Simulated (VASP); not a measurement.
VASP runs on Al2Au (atoms displaced from the space group 139 structure) share one base input (PBE GGA, plane waves, VASP's PBE PAW potentials (set 64)) and change the settings named in each case.

### POSCAR
```
Al2Au
1
   -1.6714360000     1.6714360000     4.0909110000
    1.6714360000    -1.6714360000     4.0909110000
    1.6714360000     1.6714360000    -4.0909110000
Au Al
1 2
Direct
  0.0021070000  -0.0024180000   0.0138460000
  0.3232570000   0.3328950000  -0.0181670000
  0.6746360000   0.6695230000   0.0043200000
```

### INCAR
```
! general
SYSTEM =Al2Au
PREC   =Accurate
ENCUT  =300
LREAL  =.False.
LASPH  =.True.

! electronic loop
EDIFF  =1E-6
NELM   =100
ALGO   =Normal
LMAXMIX=6

! smearing
ISMEAR =-1
SIGMA  =0.1

! functional
GGA    =PE

! ions
ISIF   =2

! output
LWAVE  =.False.
LCHARG =.False.
```

### KPOINTS
```
Automatic mesh
0
Gamma
6 6 7
0 0 0
```

POTCAR, in this order: Au Al (PBE.64 set). Program: vasp_std.

```tsv
change	E(σ→0) (eV/atom)	pressure (GPa)	largest force (eV/Å)	−TS (eV)
base run	-3.6033	14.28	0.599	-0.0583
GGA removed, POTCAR Au Al (LDA.64 set)	-4.3819	7.43	0.533	-0.0578
GGA_COMPAT = .FALSE., LNONCOLLINEAR = .TRUE., LSORBIT = .TRUE., MAGMOM = 0.0 0.0 0.0 0.0 0.0 0.0 0.0 0.0 0.0, program vasp_ncl	-3.7132	?	?	?
KPOINTS 4×4×5 Γ-centred mesh	-3.6013	13.69	0.611	-0.0451
```

Task: Complete the blanks.

Result: 
- GGA_COMPAT = .FALSE., LNONCOLLINEAR = .TRUE., LSORBIT = .TRUE., MAGMOM = 0.0 0.0 0.0 0.0 0.0 0.0 0.0 0.0 0.0, program vasp_ncl, pressure (GPa): 13.76
- GGA_COMPAT = .FALSE., LNONCOLLINEAR = .TRUE., LSORBIT = .TRUE., MAGMOM = 0.0 0.0 0.0 0.0 0.0 0.0 0.0 0.0 0.0, program vasp_ncl, largest force (eV/Å): 0.596
- GGA_COMPAT = .FALSE., LNONCOLLINEAR = .TRUE., LSORBIT = .TRUE., MAGMOM = 0.0 0.0 0.0 0.0 0.0 0.0 0.0 0.0 0.0, program vasp_ncl, −TS (eV): -0.0566

Energies of different potentials or functionals have different zeros.  Unless said otherwise, spin-orbit coupling is left out, though it shifts the bands of the heavy elements here. At 300 eV the pressure can carry a Pulay error. Going from the 4×4×5 to the 6×6×7 mesh moves the pressure, largest force and −TS by more than spin-orbit coupling does, so the small shifts from spin-orbit coupling may not be converged with the k-mesh.

Left out are runs that ran out of time, are held back, or changed the cell or the kind of run, fixed moments of cells without a moment, rows past the twelfth, gaps on odd meshes, pressures of charged cells and columns that move by less than the noise.

The structure was generated: Al2Au was put into an ordered model structure, which need not be its known phase. The cell was not relaxed at this level, its atoms were moved at random.
